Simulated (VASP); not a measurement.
VASP input:

**POSCAR**
```
MnAs
1
    1.8231376028    -3.1577664851     0.0000000000
    1.8231376028     3.1577664851     0.0000000000
    0.0000000000     0.0000000000     5.4965676819
Mn As
2 2
Direct
  0.0000000000   0.0000000000   0.5000000000
  0.0000000000   0.0000000000   0.0000000000
  0.3333330000   0.6666670000   0.2500000000
  0.6666670000   0.3333330000   0.7500000000
```

**INCAR**
```
! general
SYSTEM   =  MnAs
PREC     =  Accurate
ENCUT    =  480
LREAL    =  .FALSE.   ! projection in real space or not
LASPH    =  .TRUE.

! electronic loop
EDIFF    =  1E-7
NELM     =  100   ! most electronic steps
ALGO     =  Normal
LMAXMIX  =  4

! smearing
ISMEAR   =  1
SIGMA    =  0.1   ! width (eV)

! functional
GGA      =  PE

! spin
ISPIN    =  2
MAGMOM   =  2.9 2.9 -0.1 -0.1

! ions
IBRION   =  2   ! conjugate gradients
NSW      =  40   ! most ionic steps
ISIF     =  3   ! ions, shape and volume
EDIFFG   =  -0.01
PSTRESS  =  10   ! kbar

! output
LWAVE    =  .FALSE.
LCHARG   =  .FALSE.
LORBIT   =  10
```

KPOINTS:
```
K-points
0
G
10 10 6
```

POTCAR, in this order: Mn_pv As (PBE.64 set). Program: vasp_std.

Task: Write an equivalent input for the unnamed code.

Result: One equivalent input (not run):
Unnamed-code input:
```yaml
crystal:
  lattice:
    - [1.8231376, -3.1577665, 0.0000000]
    - [1.8231376, 3.1577665, 0.0000000]
    - [0.0000000, 0.0000000, 5.4965677]
  atoms:
    - { symbol: Mn, position: [0.0000000, 0.0000000, 0.5000000], spin: 2.9 }
    - { symbol: Mn, position: [0.0000000, 0.0000000, 0.0000000], spin: 2.9 }
    - { symbol: As, position: [0.3333330, 0.6666670, 0.2500000], spin: -0.1 }
    - { symbol: As, position: [0.6666670, 0.3333330, 0.7500000], spin: -0.1 }
kpoints:
  mp_grid: { grid: [10, 10, 6] }
hamiltonian:
  xc: pbe
  pseudopotentials: { kind: paw }
magnetization: { spin_polarized: true }
scf:
  occupations: { method: methfessel_paxton, width: 0.1 }
  max_iter: 100
relax:
  max_steps: 40
  f_tol: 0.01
  cell: { p_target: 1 }
output: { forces: true, stress: true, eigenvalues: true }
```
What does not carry over: each code has its own PAW files, so the cut-off isn't converted (ENCUT is set for VASP's; basis.ecutwfc is left out, and the unnamed code then takes the one that its files recommend); the unnamed code stops its SCF on the density residual and VASP on the energy change (EDIFF).

The compound is MnAs in the NiAs type structure. This run relaxes it under an external pressure of 1 GPa. Symmetry was kept, so distortions that lower it aren't found.
